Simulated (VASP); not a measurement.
These are PBE GGA, VASP's PBE PAW potentials (set 64) (plane waves; VASP) values and carry that method's errors. Each cell was relaxed at this level.

Task: Which of these has an unstable (imaginary) mode at Γ?
A. TiO2, P4_2/mnm (136)
B. CuCl, F-43m (216)
C. MgTe, F-43m (216)
D. SiC, P6_3mc (186)

Result: A, TiO2, P4_2/mnm (136). Its optical Γ-point modes are 100i, 48i (×2), 10, 151, 357 (×2), 358, 417, 429 (×2), 470 (×2), 568, 770 cm⁻¹. The instability is PBE's error at its own relaxed cell: real rutile has soft polar modes but is stable at Γ.
